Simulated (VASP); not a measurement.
# Ge, STM pictures by Tersoff and Hamann: which settings are enough?

Ge, sheet, 2 atoms in the cell. PBE, Tersoff-Hamann STM maps; PAW potentials Ge_d (PBE set). VASP 6.6.1.

Wanted: mean density at the tip within 15 %; corrugation within 0.06 Å.

POSCAR:
```
Ge
1.0
    4.0504045371      0.0000000000      0.0000000000
    2.0252022685      3.5077532247      0.0000000000
    0.0000000000      0.0000000000     16.6882282468
Ge
2
Direct
    0.0000000000      0.0000000000      0.5206201712
    0.6666666667      0.6666666667      0.4793798288
```

The series start from k mesh: 9 × 9 × 1; Cutoff ENCUT (eV): 500; SCF threshold EDIFF (eV): 1e-7; PREC: Accurate. Each series keeps the choices made before it, and each single choice may use up half of a tolerance. Times cover all steps of a run.

## k mesh

| k mesh | Mean density at the tip, largest deviation | Corrugation, largest deviation (Å) | Time (s) |
|---|---|---|---|
| 4 × 4 × 1 | no result | no result | 23 |
| 7 × 7 × 1 | no result | no result | 31 |
| 17 × 17 × 1 | 22 % | 0.124 | 84 |
| 22 × 22 × 1 (reference) | 0 % | 0.000 | 121 |

Chosen: 22 × 22 × 1; the next looser run is off by more than half of the tolerance, so convergence isn't shown beyond this value.

## Cutoff ENCUT (eV)

| Cutoff ENCUT (eV) | Mean density at the tip, largest deviation | Corrugation, largest deviation (Å) | Time (s) |
|---|---|---|---|
| 250 | 1.5 % | 0.011 | 37 |
| 300 | 0.6 % | 0.010 | 43 |
| 350 | 1.9 % | 0.028 | 80 |
| 400 | 2.1 % | 0.027 | 85 |
| 500 | 0.073 % | 0.011 | 121 |
| 600 | 0.18 % | 0.017 | 143 |
| 750 (reference) | 0 % | 0.000 | 210 |

Chosen: 250, the loosest value from which every tighter one stays within half of the tolerance.

## SCF threshold EDIFF (eV)

| SCF threshold EDIFF (eV) | Mean density at the tip, largest deviation | Corrugation, largest deviation (Å) | Time (s) |
|---|---|---|---|
| 0.001 | 1.6 % | 0.012 | 24 |
| 0.0001 | 0.72 % | 0.000 | 29 |
| 1e-5 | 0 % | 0.000 | 37 |
| 1e-6 | 0 % | 0.000 | 37 |
| 1e-7 | 0 % | 0.000 | 37 |
| 1e-8 (reference) | 0 % | 0.000 | 42 |

Chosen: 0.001.

## PREC

| PREC | Mean density at the tip, largest deviation | Corrugation, largest deviation (Å) | Time (s) |
|---|---|---|---|
| Accurate | 0 % | 0.000 | 24 |
| Normal | 0.17 % | 0.076 | 13 |
| Single | 1.1 % | 0.116 | 18 |

Chosen: Accurate; no other choice that stays within half of the tolerance saves 30 % of the time.

## All choices together

| Input | Mean density at the tip, largest deviation | Corrugation, largest deviation (Å) | Time (s) |
|---|---|---|---|
| chosen settings | 3 % | 0.011 | 24 |
| reference settings throughout | 0 % | 0.000 | 210 |

The chosen settings stay within the tolerance of the reference run, but the reference itself isn't shown to be converged in: k mesh.

Values of the reference run: Corrugation: 1.815, 1.328, 1.425, 0.814 Å.

## The input

INCAR.step1:
```
PREC = Accurate
ENCUT = 250
EDIFF = 0.001
ISMEAR = 0
SIGMA = 0.05
LASPH = T
LREAL = F
ALGO = Normal
NELM = 120
LWAVE = T
LCHARG = F
NBANDS = 27
KPAR = 2
GGA = PE
```

INCAR.step2, as INCAR.step1 but for:
```
- LWAVE = T
- KPAR = 2
+ ISTART = 1
+ LWAVE = F
+ LPARD = T
+ NBMOD = -3
+ EINT = -0.5 0
```

INCAR.step3, as INCAR.step2 but for:
```
- EINT = -0.5 0
+ EINT = 0 0.5
```

INCAR.step4 to INCAR.step5 change the same tag again: EINT = -1 0, 0 1.

KPOINTS:
```
Automatic mesh
0
Gamma
  22 22 1
  0 0 0
```

Commands (each step's output is kept before the next begins):
```
cat potpaw_PBE.64/Ge_d/POTCAR > POTCAR
cp INCAR.step1 INCAR
mpirun -np 2 vasp_std > vasp.out
cp INCAR.step2 INCAR
mpirun -np 1 vasp_std > vasp.out
mv PARCHG PARCHG.sample_bias_-0.5_V
cp INCAR.step3 INCAR
mpirun -np 1 vasp_std > vasp.out
mv PARCHG PARCHG.sample_bias_+0.5_V
cp INCAR.step4 INCAR
mpirun -np 1 vasp_std > vasp.out
mv PARCHG PARCHG.sample_bias_-1_V
cp INCAR.step5 INCAR
mpirun -np 1 vasp_std > vasp.out
mv PARCHG PARCHG.sample_bias_+1_V
```

Limits: the tip is a point and the surface isn't relaxed.

The chosen input took VASP 6.6.1 24 s on 2 cores (Intel Xeon 6975P-C (Granite Rapids)), a shared host.

## An input that fails: window far above the bands computed

It ends without the result that was asked for.

Changes against the starting input:
```
(step 2)
- EINT = -0.5 0
+ EINT = 30 31
(step 3)
- EINT = 0 0.5
+ EINT = 30 31
(step 4)
- EINT = -1 0
+ EINT = 30 31
(step 5)
- EINT = 0 1
+ EINT = 30 31
```
